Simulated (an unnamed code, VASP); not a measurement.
# Si11B2O25 (boron-doped silica glass) in two plane-wave programs, part 2 of 2

Aim: how closely do two programs agree when they are given the same cell, functional and k mesh? Of the first pair: The structure shown is the start of the unnamed-code relaxation below; VASP solves that cell, so the two are compared at the walk's first step.

VASP 6.6.1 and the unnamed code.

So far. Step 3 (VASP: single point, PBE, start cell, pair 1): The run ends at a pressure of -3.86 GPa, with forces up to 2.3 eV/Å.

## 5. The unnamed code: relaxation, PBE

This run makes the geometry at which the two programs are then compared. The cell compared in this pair holds 546.35 Å³, against 570.51 Å³ for the pair before.

The structure compared here is the end of the unnamed-code relaxation.

This is the run of step 2 again, met here at its other cell.

## 6. VASP: single point, PBE, relaxed cell, pair 2

The same cell, functional, mesh and smearing now go to VASP, with its own data sets.

File INCAR:

```
SYSTEM = Si11B2O25
PREC = Accurate
ENCUT = 600
EDIFF = 1E-06
NELM = 120
ISMEAR = -1
SIGMA = 0.05
LREAL = Auto
ALGO = Normal
GGA = PE
NBANDS = 128
LORBIT = 11
LWAVE = .FALSE.
LCHARG = .FALSE.
ISIF = 2
LASPH = .TRUE.
GGA_COMPAT = .FALSE.
EFERMI = MIDGAP
KPAR = 4
```

File POSCAR:

```
Si11B2O25
1.0
    8.8040027631      0.0514263191      0.1039306719
    0.0514263191      8.1346523106      0.2762778126
    0.1039306719      0.2762778126      7.6395859545
Si B O
11 2 25
Direct
    0.0178194926      0.0229954030      0.6535576172
    0.9284743688      0.0146302744      0.2465187024
    0.7738111641      0.4915852465      0.7842791015
    0.4808630619      0.6641721319      0.8544952234
    0.2739540410      0.4626580062      0.0951403621
    0.2152511946      0.3366815072      0.7366062556
    0.7718079416      0.4598849941      0.4079870271
    0.1972207143      0.6947325568      0.6264334023
    0.7301764305      0.8575332103      0.7297718116
    0.0415119303      0.6757539259      0.2744854494
    0.4604190230      0.3259270475      0.4217911722
    0.8833044318      0.3055980848      0.0993342785
    0.6459023491      0.0201340507      0.4034155327
    0.8199145718      0.3361637180      0.2599340920
    0.8756013328      0.6230880547      0.3631660060
    0.5858464674      0.4757764626      0.4045166504
    0.8073399831      0.3888883092      0.6096835831
    0.5911646538      0.5027350159      0.8295599123
    0.2661734664      0.3349092032      0.9406814812
    0.8526540125      0.0016430866      0.7594220076
    0.3645302527      0.3227360749      0.6071860704
    0.8596102607      0.4026989967      0.9495991682
    0.1030851520      0.1846203709      0.7112004866
    0.5427998024      0.1476531870      0.4051067381
    0.7427545649      0.0029760806      0.2613890462
    0.9690105937      0.1634085283      0.0967668585
    0.1748241353      0.7032901445      0.4147181992
    0.3418936684      0.3592240066      0.2641352929
    0.9938739024      0.0417510939      0.4412411247
    0.3750192349      0.6957148933      0.6821115364
    0.6518375764      0.9041966542      0.5423046558
    0.1048560902      0.5353741285      0.1474314722
    0.5883717829      0.8262382538      0.8726632353
    0.3768711578      0.6237580371      0.0310957351
    0.1276273628      0.5151934816      0.6981780125
    0.8262903688      0.6826316018      0.7366193955
    0.0081783679      0.8522295960      0.1679283456
    0.1179510942      0.8567245810      0.7040789583
```

File KPOINTS:

```
Automatic mesh
0
Gamma
2 2 2
0 0 0
```

Potentials, in the order of the species: Si, B and O (PBE family, release 64).

Run with:

```console
> mpirun -np 4 vasp_std
```

The log of the run:

```text
[... set-up lines as in an earlier step ...]
 entering main loop
       N       E                     dE             d eps       ncg     rms          rms(c)
DAV:   1     0.148701261524E+04    0.14870E+04   -0.11106E+05  2056   0.159E+03
DAV:   2    -0.203006927349E+03   -0.16900E+04   -0.16485E+04  2520   0.355E+02
DAV:   3    -0.334219354119E+03   -0.13121E+03   -0.13053E+03  2432   0.104E+02
DAV:   4    -0.336553302667E+03   -0.23339E+01   -0.23249E+01  2504   0.148E+01
[...]
DAV:  15    -0.298671554603E+03    0.30353E-04   -0.38347E-05  2280   0.275E-02    0.732E-03
DAV:  16    -0.298671552498E+03    0.21049E-05   -0.84609E-06  2504   0.138E-02    0.471E-03
DAV:  17    -0.298671552434E+03    0.64116E-07   -0.28723E-06  1784   0.625E-03
   1 F= -.29867155E+03 E0= -.29867155E+03  d E =0.000000E+00
```

Hardware: 4 MPI ranks of AMD EPYC 9R45 (Zen 5), shared host.

From OUTCAR (step 6):

```text
  Total       -0.3121071     -0.3927236     -0.5211993     -0.0701558     -0.0891337     -0.0749597
  in kB       -0.9152559     -1.1516641     -1.5284201     -0.2057323     -0.2613852     -0.2198199
  external PRESSURE =      -1.1984467 kB  Pullay stress =       0.0000000 kB

 POSITION                                       TOTAL-FORCE (eV/Angst)
 -----------------------------------------------------------------------------------
      0.22599      0.36854      5.00111         0.041436      0.052527      0.037020
      8.20066      0.23487      1.98384         0.029479     -0.006006     -0.033202
      6.91943      4.25535      6.20780         0.061928     -0.055044      0.029568
      4.35648      5.66362      6.76146        -0.022600      0.016073      0.005840
      2.44557      3.80394      0.88313        -0.006864     -0.038936      0.028981
      1.98894      2.95336      5.74276        -0.009118     -0.068317      0.005911
      6.86105      3.89341      3.32412         0.003073     -0.003298     -0.007420
      1.83716      5.83462      4.99813         0.010727      0.031658     -0.004349
      6.54842      7.21490      5.88796        -0.002499      0.018342      0.002355
      0.42875      5.57499      2.28797         0.001825      0.003152     -0.025163
      4.11413      2.79151      3.36021        -0.030870     -0.026874      0.012183
      7.80265      2.55880      0.93511         0.004461      0.031675     -0.038107
      5.72949      0.30845      3.15462        -0.069150      0.002017     -0.018973
      7.26283      2.84855      2.16388        -0.008305      0.029405      0.030321
[...]
-----------------------------------------------------------------------------------
    total drift:                                0.016472     -0.011707      0.004457

  FREE ENERGIE OF THE ION-ELECTRON SYSTEM (eV)
  ---------------------------------------------------
  free  energy   TOTEN  =      -298.6715524336 eV

  energy  without entropy=     -298.6715524336  energy(sigma->0) =     -298.67155243

[... 1 part as in an earlier step ...]

[... 2 further parts left out ...]
[key lines of the parts left out:]
E-fermi :   2.5926
```

The run ends at a pressure of -0.12 GPa, with forces up to 0.088 eV/Å.

## 7. Differences

What differs besides the data sets and the points named for the pairs above, as far as they apply: the cutoff is 420 eV in the unnamed code and 600 eV in VASP (PREC = Accurate, projectors in real space); the unnamed code's pressure holds a Pulay correction, VASP's none. Total energies have different zeros and are not compared.

Both answers:

```
              quantity  unnamed  VASP  difference
        pressure (GPa)    0.00  -0.12       +0.12
gap on the k mesh (eV)   5.382  5.378      +0.003
```

Forces on 7 of the 38 atoms, those with the largest forces and the largest differences (eV/Å; atoms numbered as in POSCAR):

```
atom         unnamed x, y, z           VASP x, y, z
 Si1     0.010, 0.004, 0.003    0.041, 0.053, 0.037
 Si3  -0.004, -0.002, -0.005   0.062, -0.055, 0.030
 Si5     0.002, 0.002, 0.005  -0.007, -0.039, 0.029
 Si6  -0.006, -0.005, -0.001  -0.009, -0.068, 0.006
 B12   -0.002, -0.009, 0.005   0.004, 0.032, -0.038
 B13    0.003, 0.005, -0.001  -0.069, 0.002, -0.019
 O31   -0.003, -0.005, 0.003   0.017, -0.015, 0.041
```

The forces differ by 21 meV/Å r.m.s., where the r.m.s. force is 0.003 eV/Å in the unnamed code and 0.021 eV/Å in VASP: the atoms lie near their places of rest in the unnamed code, so a percentage would say little (all taken over all components). A gap on the mesh is an upper bound, since the band edges may lie between its points.

## 8. Summary of results

| Quantity | Value |
| --- | --- |
| r.m.s. force difference (single point, PBE, start cell, pair 1) | 3.6 % of the r.m.s. force |
| r.m.s. force difference (single point, PBE, relaxed cell, pair 2) | 21 meV/Å |

**Reading.** The r.m.s. force difference is 21 meV/Å (single point, PBE, relaxed cell, pair 2), beyond the 12 meV/Å picked in this series as the mark of a large difference. What causes the difference of the single point, PBE, start cell, pair 1 pair stays open here. What causes the difference of the single point, PBE, relaxed cell, pair 2 pair stays open here. Such differences can come from data sets, numerical settings and the points named under the comparisons, not from the functional's error against experiment.

[Lines on the potential files, build, host, timing and source positions are cut from VASP's logs without a mark.]

[Logs are printed without paths, hosts, clocks, repeated set-up lines and the standing remarks that a program may print on its own settings, such as how far it seeks lower states.]

[Hosts, paths, dates, database ids (printed as entryN), source tags and the programs' standing remarks are cut or masked in the printed files.]

[VASP runs that did not converge can be left out without a line of their own.]
